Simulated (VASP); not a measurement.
# Fe2ReO4 (Fd-3m) in VASP: single point with PBEsol

Aim: the single point of Fe2ReO4 with PBEsol.

Program: VASP 6.6.1. These are calculated values, not measurements. Logs are shortened: lines on timing, memory, paths and dates and some standing lists are left out, and cuts for length are marked.

## (1) Starting point

It takes space group Fd-3m (No. 227, cubic). The conventional cell has a = 8.590 Å, b = 8.590 Å, c = 8.590 Å, α = 90.00°, β = 90.00°, γ = 90.00°. O (site symmetry 3m) has 3 Fe at 2.04 Å and 1 Re at 2.07 Å as nearest neighbours. Fe (site symmetry -3m) is surrounded by 6 O at 2.04 Å. Re (site symmetry -43m) is surrounded by 4 O at 2.07 Å.

The cell was built by a generator and needn't be a form met in nature.

## (2) Single point, PBEsol

The input, INCAR:

```
SYSTEM = Fe2ReO4
ALGO = Fast
EDIFF = 1E-6
ENCUT = 520
GGA = PS
ISIF = 2
ISMEAR = -1
LASPH = .True.
LCHARG = .False.
LREAL = .False.
LWAVE = .False.
NBANDS = 60
NELM = 100
PREC = Accurate
SIGMA = 0.0674
```

The input, KPOINTS:

```
k-points
0
Gamma
  7 7 7
  0 0 0
```

The input, POSCAR:

```
Fe2ReO4
1.0
    0.0000000000      4.2952400500      4.2952400500
    4.2952400500      0.0000000000      4.2952400500
    4.2952400500      4.2952400500      0.0000000000
O Fe Re
8 4 2
Direct
    0.2639000000      0.2639000000      0.2639000000
    0.2917000000      0.7361000000      0.7361000000
    0.2639000000      0.2639000000      0.7083000000
    0.7361000000      0.2917000000      0.7361000000
    0.7083000000      0.2639000000      0.2639000000
    0.7361000000      0.7361000000      0.7361000000
    0.2639000000      0.7083000000      0.2639000000
    0.7361000000      0.7361000000      0.2917000000
    0.5000000000      0.5000000000      0.5000000000
    0.0000000000      0.5000000000      0.5000000000
    0.5000000000      0.5000000000      0.0000000000
    0.5000000000      0.0000000000      0.5000000000
    0.1250000000      0.1250000000      0.1250000000
    0.8750000000      0.8750000000      0.8750000000
```

Potentials or basis: VASP PAW PBE potentials, release 64 (O, Fe, Re).

Command:

```bash
$ cat potpaw_PBE.64/O/POTCAR potpaw_PBE.64/Fe/POTCAR potpaw_PBE.64/Re/POTCAR > POTCAR
$ mpirun -np 1 vasp_std > vasp.out
```

OUTCAR:

```text
SYSTEM = Fe2ReO4
   EDIFF = 1E-6
   ENCUT = 520
   GGA = PS
   ISIF = 2
   ISMEAR = -1
   LASPH = .True.
   LREAL = .False.
   NELM = 100
   PREC = Accurate

 ion  position               nearest neighbor table
   1  0.264  0.264  0.264-  10 2.04  11 2.04  12 2.04  13 2.07
   2  0.292  0.736  0.736-  12 2.04  11 2.04   9 2.04  14 2.07
   3  0.264  0.264  0.708-   9 2.04  10 2.04  12 2.04  13 2.07
   4  0.736  0.292  0.736-  10 2.04   9 2.04  11 2.04  14 2.07
   5  0.708  0.264  0.264-  12 2.04  11 2.04   9 2.04  13 2.07
   6  0.736  0.736  0.736-  10 2.04  11 2.04  12 2.04  14 2.07
   7  0.264  0.708  0.264-  10 2.04   9 2.04  11 2.04  13 2.07
   8  0.736  0.736  0.292-   9 2.04  10 2.04  12 2.04  14 2.07
   9  0.500  0.500  0.500-   3 2.04   8 2.04   4 2.04   5 2.04   7 2.04   2 2.04  10 3.04  11 3.04
                            12 3.04  11 3.04  12 3.04  10 3.04
  10  0.000  0.500  0.500-   4 2.04   7 2.04   1 2.04   6 2.04   3 2.04   8 2.04   9 3.04  11 3.04
                            12 3.04   9 3.04  11 3.04  12 3.04
  11  0.500  0.500  0.000-   1 2.04   2 2.04   4 2.04   5 2.04   6 2.04   7 2.04   9 3.04   9 3.04
                            10 3.04  12 3.04  12 3.04  10 3.04
  12  0.500  0.000  0.500-   2 2.04   5 2.04   3 2.04   1 2.04   6 2.04   8 2.04   9 3.04  11 3.04
                             9 3.04  10 3.04  11 3.04  10 3.04
  13  0.125  0.125  0.125-   3 2.07   5 2.07   7 2.07   1 2.07
  14  0.875  0.875  0.875-   2 2.07   4 2.07   8 2.07   6 2.07

  LATTYP: Found a face centered cubic cell.
 ALAT       =     8.5904801000

  Lattice vectors:

 A1 = (   0.0000000000,   4.2952400500,   4.2952400500)
 A2 = (   4.2952400500,   0.0000000000,   4.2952400500)
 A3 = (   4.2952400500,   4.2952400500,   0.0000000000)

Analysis of symmetry for initial positions (statically):
=====================================================================
 Subroutine PRICEL returns:
 Original cell was already a primitive cell.

 Routine SETGRP: Setting up the symmetry group for a
 face centered cubic supercell.

 Subroutine GETGRP returns: Found 48 space group operations
 (whereof 12 operations were pure point group operations)
 out of a pool of 48 trial point group operations.

The static configuration has the point symmetry D_3d.
 The point group associated with its full space group is O_h .

Analysis of symmetry for dynamics (positions and initial velocities):
=====================================================================
 Subroutine PRICEL returns:
 Original cell was already a primitive cell.

 Routine SETGRP: Setting up the symmetry group for a
 face centered cubic supercell.

 Subroutine GETGRP returns: Found 48 space group operations
 (whereof 12 operations were pure point group operations)
 out of a pool of 48 trial point group operations.

The dynamic configuration has the point symmetry D_3d.
 The point group associated with its full space group is O_h .

 Subroutine INISYM returns: Found 48 space group operations
 (whereof 12 operations are pure point group operations),
 and found     1 'primitive' translations

----------------------------------------------------------------------------------------

                                     Primitive cell

  volume of cell :     158.4865

  direct lattice vectors                    reciprocal lattice vectors
     0.000000000  4.295240050  4.295240050    -0.116407929  0.116407929  0.116407929
     4.295240050  0.000000000  4.295240050     0.116407929 -0.116407929  0.116407929
     4.295240050  4.295240050  0.000000000     0.116407929  0.116407929 -0.116407929

  length of vectors
     6.074386732  6.074386732  6.074386732     0.201624448  0.201624448  0.201624448

  position of ions in fractional coordinates (direct lattice)
     0.263900000  0.263900000  0.263900000
     0.291700000  0.736100000  0.736100000
     0.263900000  0.263900000  0.708300000
     0.736100000  0.291700000  0.736100000
     0.708300000  0.263900000  0.263900000
     0.736100000  0.736100000  0.736100000
     0.263900000  0.708300000  0.263900000
     0.736100000  0.736100000  0.291700000
     0.500000000  0.500000000  0.500000000
     0.000000000  0.500000000  0.500000000
     0.500000000  0.500000000  0.000000000
     0.500000000  0.000000000  0.500000000
     0.125000000  0.125000000  0.125000000
     0.875000000  0.875000000  0.875000000

  ion indices of the primitive-cell ions
   primitive index   ion index
                 1           1
                 2           2
                 3           3
                 4           4
                 5           5
                 6           6
                 7           7
                 8           8
                 9           9
                10          10
                11          11
                12          12
                13          13
                14          14

----------------------------------------------------------------------------------------

 KPOINTS: k-points

Automatic generation of k-mesh.
 Grid dimensions read from file:
 generate k-points for:    7    7    7

 Generating k-lattice:

  Cartesian coordinates                     Fractional coordinates (reciprocal lattice)
    -0.016629704  0.016629704  0.016629704     0.142857143  0.000000000  0.000000000
     0.016629704 -0.016629704  0.016629704     0.000000000  0.142857143  0.000000000
     0.016629704  0.016629704 -0.016629704     0.000000000  0.000000000  0.142857143

  Length of vectors
     0.028803493  0.028803493  0.028803493

  Shift w.r.t. Gamma in fractional coordinates (k-lattice)
     0.000000000  0.000000000  0.000000000

 Subroutine IBZKPT returns following result:
 ===========================================

 Found     20 irreducible k-points:

 Following reciprocal coordinates:
            Coordinates               Weight
  0.000000  0.000000  0.000000      1.000000
  0.142857  0.000000  0.000000      8.000000
  0.285714  0.000000  0.000000      8.000000
  0.428571  0.000000  0.000000      8.000000
  0.142857  0.142857  0.000000      6.000000
  0.285714  0.142857  0.000000     24.000000
[... 12 lines left out ...]
 -0.428571  0.428571  0.142857     24.000000
 -0.285714  0.428571  0.142857     24.000000
   k-points           NKPTS =     20   k-points in BZ     NKDIM =     20   number of bands    NBANDS=     60
   number of dos      NEDOS =    301   number of ions     NIONS =     14
   total plane-waves  NPLWV = 110592
   dimension x,y,z NGX =    48 NGY =   48 NGZ =   48
   dimension x,y,z NGXF=    96 NGYF=   96 NGZF=   96
   ions per type =               8   4   2
   NGX,Y,Z   is equivalent  to a cutoff of  13.14, 13.14, 13.14 a.u.
   NGXF,Y,Z  is equivalent  to a cutoff of  26.27, 26.27, 26.27 a.u.
 SYSTEM =  Fe2ReO4
   PREC   = accura    normal or accurate (medium, high low for compatibility)
   ISTART =      0    job   : 0-new  1-cont  2-samecut
   ICHARG =      2    charge: 1-file 2-atom 10-const
   ISPIN  =      1    spin polarized calculation?
   LNONCOLLINEAR =      F non collinear calculations
   LSORBIT =      F    spin-orbit coupling
   LASPH  =      T    aspherical Exc in radial PAW
   ENCUT  =  520.0 eV  38.22 Ry    6.18 a.u.  11.29 11.29 11.29*2*pi/ulx,y,z
   NELM   =    100;   NELMIN=  2; NELMDL= -5     # of ELM steps
   EDIFF  = 0.1E-05   stopping-criterion for ELM
   LREAL  =      F    real-space projection
   EDIFFG = 0.1E-04   stopping-criterion for IOM
   NSW    =      0    number of steps for IOM
   IBRION =     -1    ionic relax: 0-MD 1-quasi-New 2-CG
   NFREE  =      0    steps in history (QN), initial steepest desc. (CG)
   ISIF   =      2    stress and relaxation
   ISYM   =      2    0-nonsym 1-usesym 2-fastsym
   POTIM  = 0.5000    time-step for ionic-motion
   TEBEG  =    0.0;   TEEND  =   0.0 temperature during run
   PSTRESS=    0.0 pullay stress
   NELECT =      94.0000    total number of electrons
   NUPDOWN=      -1.0000    fix difference up-down
   EMIN   =  10.00;   EMAX   =-10.00  energy-range for DOS
   EFERMI =   0.00;   METHOD = LEGACY
   ISMEAR =    -1;   SIGMA  =   0.07  broadening in eV -4-tet -1-fermi 0-gaus
   EFERMI_NEDOS =   21; number of points for ismear=-14 and -15
   IALGO  =     68    algorithm
   IMIX   =      4    mixing-type and parameters
     AMIX     =   0.40;   BMIX     =  1.00
     AMIX_MAG =   1.60;   BMIX_MAG =  1.00
  volume/ion in A,a.u.               =      11.32        76.39
  Fermi-wavevector in a.u.,A,eV,Ry     =   1.375477  2.599275 25.741367  1.891937
  Thomas-Fermi vector in A             =   2.500809
   LORBIT       =      0    0 simple, 1 ext, 2 COOP (PROOUT), +10 PAW based schemes
   GGA     = PS    functional components
   LHFCALC =     F    Hartree Fock is set to
   AEXX    =    0.0000 exact exchange contribution
   IVDW    =     0    specifies the selected vdW correction
   LEPSILON=     F    determine dielectric tensor
   LRPA    =     F    only Hartree local field effects (RPA)
 non-spin polarized calculation
 RMM-DIIS sequential band-by-band and
  energy-cutoff  :      520.00
  volume of cell :      158.49
 maximum number of plane-waves:      4294
 NGX is ok and might be reduce to    48
   NGX = 23   NGY = 23   NGZ = 23

 number of electron      93.9999985 magnetization

 Free energy of the ion-electron system (eV)
  ---------------------------------------------------
  ext. energy  EPLUGINS =         0.00000000
  ---------------------------------------------------
  free energy    TOTEN  =      -112.26084466 eV

  energy without entropy =     -111.93682489  energy(sigma->0) =     -112.09883477

 E-fermi :   4.7374     XC(G=0): -11.8309

 val. band max:        4.7368455802   @ k =   0.4286   0.1429   0.0000
 cond. band min:       4.7379114595   @ k =   0.2857   0.2857   0.0000
 fundamental gap:      0.0010658793
 Fermi energy:         4.7373828478

 k-point     1 :       0.0000    0.0000    0.0000
  band No.  band energies     occupation
      1     -15.8837      2.00000
      2     -14.9025      2.00000
      3     -14.6522      2.00000
      4     -14.6522      2.00000
      5     -14.6522      2.00000
      6     -14.6516      2.00000
[... 51 lines left out ...]
     58       6.6916      0.00000
     59       6.7933      0.00000

 k-point     2 :       0.1429    0.0000    0.0000
  band No.  band energies     occupation
      1     -15.8390      2.00000
      2     -14.9267      2.00000
      3     -14.7075      2.00000
      4     -14.6728      2.00000
      5     -14.6728      2.00000
      6     -14.6315      2.00000
[... 51 lines left out ...]
     58       6.5030      0.00000
     59       6.6127      0.00000

 k-point     3 :       0.2857    0.0000    0.0000
  band No.  band energies     occupation
      1     -15.7159      2.00000
      2     -15.0285      2.00000
      3     -14.7437      2.00000
      4     -14.6897      2.00000
      5     -14.6897      2.00000
      6     -14.6462      2.00000
[... 989 lines left out ...]
      4     -14.8252      2.00000
      5     -14.6728      2.00000
      6     -14.6563      2.00000
[... 51 lines left out ...]
     58       6.4948      0.00000
     59       6.7849      0.00000

 k-point    20 :      -0.2857    0.4286    0.1429
  band No.  band energies     occupation
      1     -15.3581      2.00000
      2     -15.2465      2.00000
      3     -14.9037      2.00000
      4     -14.8198      2.00000
      5     -14.6542      2.00000
      6     -14.6101      2.00000
[... 51 lines left out ...]
     58       6.4517      0.00000
     59       6.6368      0.00000
 [bands above 59 left out]

------------------------ aborting loop because EDIFF is reached ----------------------------------------

  FORCE on cell =-STRESS in cart. coord.  units (eV):
  Direction    XX          YY          ZZ          XY          YZ          ZX
  --------------------------------------------------------------------------------------
  -------------------------------------------------------------------------------------
  Total      -28.1527616    -28.1527616    -28.1527616      0.0000000     -0.0000000      0.0000000
  in kB     -284.6028655   -284.6028655   -284.6028655      0.0000000     -0.0000000      0.0000000
  external PRESSURE =    -284.6028655 kB  Pullay stress =       0.0000000 kB

 VOLUME and BASIS-vectors are now :
 -----------------------------------------------------------------------------
  energy-cutoff  :      520.00
  volume of cell :      158.49
      direct lattice vectors                 reciprocal lattice vectors
     0.000000000  4.295240050  4.295240050    -0.116407929  0.116407929  0.116407929
     4.295240050  0.000000000  4.295240050     0.116407929 -0.116407929  0.116407929
     4.295240050  4.295240050  0.000000000     0.116407929  0.116407929 -0.116407929

 POSITION                                       TOTAL-FORCE (eV/Angst)
 -----------------------------------------------------------------------------------
      2.26703      2.26703      2.26703        -0.455915     -0.455915     -0.455915
      6.32345      4.41465      4.41465         0.455915     -0.455915     -0.455915
      4.17583      4.17583      2.26703         0.455915      0.455915     -0.455915
      4.41465      6.32345      4.41465        -0.455915      0.455915     -0.455915
      2.26703      4.17583      4.17583        -0.455915      0.455915      0.455915
      6.32345      6.32345      6.32345         0.455915      0.455915      0.455915
      4.17583      2.26703      4.17583         0.455915     -0.455915      0.455915
      4.41465      4.41465      6.32345        -0.455915     -0.455915      0.455915
      4.29524      4.29524      4.29524        -0.000000      0.000000      0.000000
      4.29524      2.14762      2.14762        -0.000000      0.000000      0.000000
      2.14762      2.14762      4.29524        -0.000000      0.000000      0.000000
      2.14762      4.29524      2.14762        -0.000000      0.000000      0.000000
      1.07381      1.07381      1.07381        -0.000000      0.000000      0.000000
      7.51667      7.51667      7.51667        -0.000000      0.000000      0.000000
 -----------------------------------------------------------------------------------
    total drift:                               -0.000000     -0.000000      0.000000

  FREE ENERGIE OF THE ION-ELECTRON SYSTEM (eV)
  ---------------------------------------------------
  free  energy   TOTEN  =      -112.2608446566 eV

  energy  without entropy=     -111.9368248922  energy(sigma->0) =     -112.09883477
```

Run time: 11 min. Hardware: 1 thread of AMD EPYC 9R45 (Zen 5), shared host; peak memory 0.39 GiB.

Results:

| Property | Result |
| --- | --- |
| Free energy | -112.2608 eV |
| Pressure | -28.5 GPa |
| Largest force | 0.790 eV/Å |
| Band gap on the k mesh | none (metal or under the smearing width) |

Forces on the atoms (eV/Å):
```
O   -0.456 -0.456 -0.456
O    0.456 -0.456 -0.456
O    0.456  0.456 -0.456
O   -0.456  0.456 -0.456
O   -0.456  0.456  0.456
O    0.456  0.456  0.456
O    0.456 -0.456  0.456
O   -0.456 -0.456  0.456
Fe   0.000  0.000  0.000
Fe   0.000  0.000  0.000
Fe   0.000  0.000  0.000
Fe   0.000  0.000  0.000
Re   0.000  0.000  0.000
Re   0.000  0.000  0.000
```

Levels at points of the mesh, in eV from the Fermi level:
```
           k point  band 43  band 44  band 45  band 46  band 47  band 48  band 49  band 50  band 51  band 52
(0.00, 0.00, 0.00)    -0.19    -0.19    -0.19    -0.19    -0.11    -0.11    -0.11    -0.07    -0.07     0.68
```

Caveat: the pressure on the cell as given is tens of GPa; the PAW data sets were made with another functional, which shifts forces and pressure a little; the run has no spin polarisation; semilocal functionals often make such compounds metallic where correlation or magnetic order opens a gap, which also shifts bond lengths. With open d or f shells a metallic result of PBEsol can be an artefact of self-interaction; +U or a hybrid may open a gap.
